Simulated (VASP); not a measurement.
```
V3Si
1.0
    4.69251     0.00000     0.00000
    0.00000     4.69251     0.00000
    0.00000     0.00000     4.69251
V Si
6 2
Cartesian
  1.17313   0.00000   2.34626
  2.34626   1.17313   0.00000
  2.34626   3.51938   0.00000
  3.51938   0.00000   2.34626
  0.00000   2.34626   3.51938
  0.00000   2.34626   1.17313
  2.34626   2.34626   2.34626
  0.00000   0.00000   0.00000
```

All values below come from PBE GGA, VASP's PBE PAW potentials (set 64) (plane waves; VASP 6.6.1). Numerical set-up: 480 eV cut-off, 10×10×10 Γ-centred mesh, first-order Methfessel-Paxton smearing of 0.10 eV, potentials V_sv Si.

Each row applies one change to this cell, which was relaxed at other settings and keeps the small stress of the first row; at a fixed cut-off the stress holds a Pulay part, so it need not integrate to ΔE exactly. Stress is in GPa, positive when the cell is compressed.

```csv
change,ΔE (meV/atom),σxx,σyy,σzz,"largest shear component, with its sign (GPa)"
none,0.0,1.00,1.00,1.00,0.00
uniaxial strain of -1.5 % along z with the ions relaxed,3.3,3.83,3.83,4.71,0.00
uniaxial strain of +2.0 % along z with the ions relaxed,0.4,-2.50,-2.50,-3.24,0.00
uniaxial strain of -2.0 % along z with the ions relaxed,5.6,4.63,4.63,6.44,0.00
uniaxial strain of +2.5 % along z with the ions relaxed,1.8,-3.12,-3.12,-4.63,0.00
```

Failed runs are left out, and for metals the shear rows, which the mesh's noise covers.

The compound is V3Si in the A15 structure. The run is not spin-polarised, so no magnetic state was tried.
